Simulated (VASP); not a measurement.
A 63-atom supercell of GaP (zinc blende) holds P vacancy in charge state +2. It is relaxed twice with PBE, with the total moment held at 1 and at 3 μB, and the energies are then computed with HSE06 at these fixed geometries. Calculation: HSE06 screened hybrid, VASP's PBE PAW potentials (set 64) (plane waves; VASP 6.6.1). Run with PREC = Normal, LREAL = Auto, ISYM = 0, NELECT = 249.0, EDIFF = 1E-5, 400 eV cut-off, 1×1×1 Γ-centred mesh, Gaussian smearing of 0.050 eV, potentials Ga P.

The cell is charged, with a uniform compensating background. The supercell is sampled at Γ alone, which is coarse: total energies, pressure and levels can be off, energies of defects by several tenths of an eV.

Q: Which spin state lies lower, and by how much?

A: The state with 1 μB lies lower, by 1.93 eV.

The cell is a supercell with a defect, built from GaP (zinc blende). The cell's shape comes from a PBE relaxation.
